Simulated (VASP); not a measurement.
Output of a VASP run:

**OSZICAR**
```
       N       E                     dE             d eps       ncg     rms          rms(c)
DAV:   1     0.862895825482E+02    0.86290E+02   -0.60616E+03  1536   0.947E+02
DAV:   2    -0.112841752290E+01   -0.87418E+02   -0.80854E+02  2380   0.173E+02
DAV:   3    -0.686982948942E+01   -0.57414E+01   -0.57234E+01  1984   0.512E+01
DAV:   4    -0.692687905014E+01   -0.57050E-01   -0.57031E-01  1804   0.631E+00
DAV:   5    -0.692774228796E+01   -0.86324E-03   -0.86316E-03  1980   0.755E-01    0.232E+00
DAV:   6    -0.655795911500E+01    0.36978E+00   -0.63429E-01  1776   0.464E+00    0.177E+00
DAV:   7    -0.651383029388E+01    0.44129E-01   -0.20541E-01  2140   0.257E+00    0.105E+00
DAV:   8    -0.651466009131E+01   -0.82980E-03   -0.14717E-02  1820   0.924E-01    0.137E-01
DAV:   9    -0.651499220736E+01   -0.33212E-03   -0.32727E-03  2024   0.373E-01    0.114E-01
DAV:  10    -0.651514337332E+01   -0.15117E-03   -0.26891E-04  1828   0.140E-01    0.200E-02
DAV:  11    -0.651516070261E+01   -0.17329E-04   -0.32700E-05  2012   0.429E-02    0.574E-03
DAV:  12    -0.651516045459E+01    0.24802E-06   -0.83314E-06  1880   0.184E-02
   1 F= -.65151605E+01 E0= -.65151605E+01  d E =-.892896E-14
```

File OUTCAR:
```
------------------------ aborting loop because EDIFF is reached ----------------------------------------
  FORCE on cell =-STRESS in cart. coord.  units (eV):
  Direction    XX          YY          ZZ          XY          YZ          ZX
  --------------------------------------------------------------------------------------
  Total        0.5058844      0.7443596      0.3896886      0.0000000      0.0000000      0.0000000
  in kB       11.6762857     17.1805181      8.9943778      0.0000000      0.0000000      0.0000000
  external PRESSURE =      12.6170605 kB  Pullay stress =       0.0000000 kB
  volume of cell :       69.42
      direct lattice vectors                 reciprocal lattice vectors
     4.120415000  0.000000000  0.000000000     0.242694000  0.000000000  0.000000000
     0.000000000  4.046279000  0.000000000     0.000000000  0.247140645  0.000000000
     0.000000000  0.000000000  4.163517000     0.000000000  0.000000000  0.240181558
 POSITION                                       TOTAL-FORCE (eV/Angst)
 -----------------------------------------------------------------------------------
      0.00000      0.00000      0.00000         0.088307      0.000000      0.000000
      2.15618      2.02314      2.08176        -0.088307      0.000000      0.000000
 -----------------------------------------------------------------------------------
    total drift:                               -0.000053      0.000000     -0.000001
  FREE ENERGIE OF THE ION-ELECTRON SYSTEM (eV)
  ---------------------------------------------------
  free  energy   TOTEN  =        -6.5151604546 eV

  energy  without entropy=       -6.5151604546  energy(sigma->0) =       -6.51516045
```
(Selected blocks of OUTCAR.)

File POSCAR:
```
CsCl
1
    4.1204150000     0.0000000000     0.0000000000
    0.0000000000     4.0462790000     0.0000000000
    0.0000000000     0.0000000000     4.1635170000
Cs Cl
1 1
Direct
  0.0000000000   0.0000000000   0.0000000000
  0.5232910000   0.5000000000   0.5000000000
```

Task: Write an INCAR and KPOINTS that could have produced this output.

Result: This is not unique; one that fits is the input of the run itself, PBE GGA, plane waves, VASP's PBE PAW potentials (set 64).

### INCAR
```
SYSTEM = CsCl
PREC = Accurate
ENCUT = 400
EDIFF = 1E-6
NELM = 100
ALGO = Normal
LREAL = .FALSE.
LASPH = .TRUE.
ISMEAR = 0
SIGMA = 0.05
GGA = PE
LMAXMIX = 4
LWAVE = .FALSE.
LCHARG = .FALSE.
ISIF = 2
```

KPOINTS:
```
Automatic mesh
0
Gamma
6 6 6
0 0 0
```

POTCAR, in this order: Cs_sv Cl (PBE.64 set). Program: vasp_std.

The compound is CsCl in the CsCl type structure. The cell was not relaxed at this level, atoms are displaced from their ideal sites.
